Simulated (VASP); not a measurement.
All values below come from PBE GGA, VASP's PBE PAW potentials (set 64) (plane waves; VASP 6.6.1).

A VASP calculation is set up with these files.

**INCAR**
```
! general
SYSTEM   =  TlCl
PREC     =  Accurate
ENCUT    =  480
LREAL    =  .FALSE.   ! projection in real space or not
LASPH    =  .TRUE.   ! aspherical one-centre terms

! electronic loop
EDIFF    =  1E-7   ! SCF stop (eV)
NELM     =  100   ! most electronic steps
ALGO     =  Normal   ! blocked Davidson
LMAXMIX  =  4   ! l cut-off of mixed one-centre charges

! smearing
ISMEAR   =  0   ! Gaussian
SIGMA    =  0.05

! functional
GGA      =  PE

! ions
ISIF     =  2   ! forces and stress, cell fixed

! output
LWAVE    =  .FALSE.
LCHARG   =  .FALSE.
```

### KPOINTS
```
Automatic mesh
0
Gamma
6 6 6
0 0 0
```

File POSCAR:
```
TlCl
1
    3.8932627683     0.0000000000     0.0000000000
    0.0000000000     3.8932627683     0.0000000000
    0.0000000000     0.0000000000     3.8932627683
Tl Cl
1 1
Direct
  0.0000000000   0.0385280956   0.0000000000
  0.5000000000   0.5000000000   0.5000000000
```

POTCAR, in this order: Tl_d Cl (PBE.64 set). Program: vasp_std.

Output

### OUTCAR
```
 ion  position               nearest neighbor table
   1  0.000  0.039  0.000-   2 3.29   2 3.29   2 3.29   2 3.29
   2  0.500  0.500  0.500-   1 3.29   1 3.29   1 3.29   1 3.29
  LATTYP: Found a simple cubic cell.
 ALAT       =     3.8932627683
 Subroutine PRICEL returns:
 Original cell was already a primitive cell.
 Subroutine GETGRP returns: Found  8 space group operations
The static configuration has the point symmetry C_4v.
The dynamic configuration has the point symmetry C_4v.
 Subroutine INISYM returns: Found  8 space group operations
 Subroutine IBZKPT returns following result:
 Found     40 irreducible k-points:

 Following reciprocal coordinates:
            Coordinates               Weight
  0.000000  0.000000  0.000000      1.000000
  0.166667  0.000000  0.000000      4.000000
  0.000000  0.166667  0.000000      2.000000
  0.333333  0.000000  0.000000      4.000000
  0.000000  0.333333  0.000000      2.000000
  0.500000  0.000000  0.000000      2.000000
  0.000000  0.500000  0.000000      1.000000
  0.166667  0.166667  0.000000      8.000000
  0.166667  0.000000  0.166667      4.000000
  0.333333  0.166667  0.000000      8.000000
  0.000000  0.333333  0.166667      8.000000
  0.166667  0.000000  0.333333      8.000000
  0.500000  0.166667  0.000000      4.000000
  0.000000  0.500000  0.166667      4.000000
  0.166667  0.000000  0.500000      4.000000
  0.333333  0.333333  0.000000      8.000000
  0.333333  0.000000  0.333333      4.000000
  0.500000  0.333333  0.000000      4.000000
  0.000000  0.500000  0.333333      4.000000
  0.333333  0.000000  0.500000      4.000000
  0.500000  0.500000  0.000000      2.000000
  0.500000  0.000000  0.500000      1.000000
  0.166667  0.166667  0.166667      8.000000
  0.333333  0.166667  0.166667     16.000000
...
```

### OSZICAR
```
       N       E                     dE             d eps       ncg     rms          rms(c)
DAV:   1     0.934065296995E+02    0.93407E+02   -0.96923E+03  1152   0.117E+03
DAV:   2    -0.261046281037E+01   -0.96017E+02   -0.92717E+02  1414   0.245E+02
DAV:   3    -0.642762040695E+01   -0.38172E+01   -0.38112E+01  1234   0.451E+01
DAV:   4    -0.645655466749E+01   -0.28934E-01   -0.28933E-01  1360   0.467E+00
DAV:   5    -0.645697347499E+01   -0.41881E-03   -0.41881E-03  1312   0.536E-01    0.308E+00
DAV:   6    -0.604562655611E+01    0.41135E+00   -0.81576E-01  1288   0.524E+00    0.202E+00
DAV:   7    -0.601565395246E+01    0.29973E-01   -0.16785E-01  1174   0.210E+00    0.125E+00
DAV:   8    -0.601480210414E+01    0.85185E-03   -0.24794E-02  1234   0.120E+00    0.204E-01
DAV:   9    -0.601433384776E+01    0.46826E-03   -0.26143E-03  1364   0.289E-01    0.108E-01
DAV:  10    -0.601457421838E+01   -0.24037E-03   -0.59851E-04  1174   0.143E-01    0.353E-02
DAV:  11    -0.601456809834E+01    0.61200E-05   -0.29114E-05  1362   0.409E-02    0.108E-02
DAV:  12    -0.601456854627E+01   -0.44793E-06   -0.42581E-06  1200   0.159E-02    0.268E-03
DAV:  13    -0.601456877603E+01   -0.22976E-06   -0.61260E-07  1180   0.463E-03    0.194E-03
DAV:  14    -0.601456866212E+01    0.11391E-06   -0.10963E-07   764   0.236E-03    0.265E-04
DAV:  15    -0.601456866581E+01   -0.36894E-08   -0.10507E-08   596   0.724E-04
   1 F= -.60145687E+01 E0= -.60145687E+01  d E =-.363314E-17
```

File OUTCAR:
```
------------------------ aborting loop because EDIFF is reached ----------------------------------------
  FORCE on cell =-STRESS in cart. coord.  units (eV):
  Direction    XX          YY          ZZ          XY          YZ          ZX
  --------------------------------------------------------------------------------------
  Total        0.0547491      0.0744803      0.0547491     -0.0000000      0.0000000      0.0000000
  in kB        1.4864360      2.0221389      1.4864360     -0.0000000      0.0000000      0.0000000
  external PRESSURE =       1.6650037 kB  Pullay stress =       0.0000000 kB
  volume of cell :       59.01
      direct lattice vectors                 reciprocal lattice vectors
     3.893262768  0.000000000  0.000000000     0.256853970  0.000000000  0.000000000
     0.000000000  3.893262768  0.000000000     0.000000000  0.256853970  0.000000000
     0.000000000  0.000000000  3.893262768     0.000000000  0.000000000  0.256853970
 POSITION                                       TOTAL-FORCE (eV/Angst)
 -----------------------------------------------------------------------------------
      0.00000      0.15000      0.00000        -0.000000     -0.014093     -0.000000
      1.94663      1.94663      1.94663         0.000000      0.014093      0.000000
 -----------------------------------------------------------------------------------
    total drift:                               -0.000000     -0.000052      0.000002
  FREE ENERGIE OF THE ION-ELECTRON SYSTEM (eV)
  ---------------------------------------------------
  free  energy   TOTEN  =        -6.0145686658 eV

  energy  without entropy=       -6.0145686658  energy(sigma->0) =       -6.01456867
```
(Selected blocks of OUTCAR.)

OUTCAR:
```
 val. band max:        2.2199949358   @ k =   0.5000   0.0000   0.0000

 cond. band min:       4.4123207063   @ k =   0.0000   0.5000   0.0000


 Fermi energy:         2.5024268303

 k-point     1 :       0.0000    0.0000    0.0000
  band No.  band energies     occupation
      1     -11.3069      2.00000
      2      -7.6273      2.00000
      3      -7.6236      2.00000
      4      -7.4118      2.00000
      5      -7.4118      2.00000
      6      -7.4088      2.00000
      7      -2.2264      2.00000
      8       0.8765      2.00000
      9       0.8765      2.00000
     10       0.9090      2.00000
     11       9.4468      0.00000
     12       9.8809      0.00000
     13       9.8809      0.00000
     14      10.1605      0.00000

 k-point     2 :       0.1667    0.0000    0.0000
  band No.  band energies     occupation
      1     -11.2551      2.00000
      2      -7.6234      2.00000
      3      -7.5856      2.00000
      4      -7.4283      2.00000
      5      -7.4265      2.00000
      6      -7.4100      2.00000
      7      -2.4219      2.00000
      8       0.9662      2.00000
      9       0.9695      2.00000
     10       1.0974      2.00000
     11       7.8182      0.00000
     12       9.4177      0.00000
     13       9.6023      0.00000
     14      10.5425      0.00000

 k-point     3 :       0.0000    0.1667    0.0000
  band No.  band energies     occupation
      1     -11.2558      2.00000
      2      -7.6207      2.00000
      3      -7.5881      2.00000
      4      -7.4290      2.00000
      5      -7.4290      2.00000
      6      -7.4073      2.00000
      7      -2.4117      2.00000
      8       0.9674      2.00000
      9       0.9674      2.00000
     10       1.0866      2.00000
     11       7.7581      0.00000
     12       9.6146      0.00000
     13       9.6146      0.00000
     14      10.3335      0.00000

 k-point     4 :       0.3333    0.0000    0.0000
  band No.  band energies     occupation
...
```

Unless said otherwise, spin-orbit coupling is left out, though it shifts the bands of the heavy elements here.

The compound is TlCl in the CsCl type structure. This cell was strained or had an atom moved on purpose.
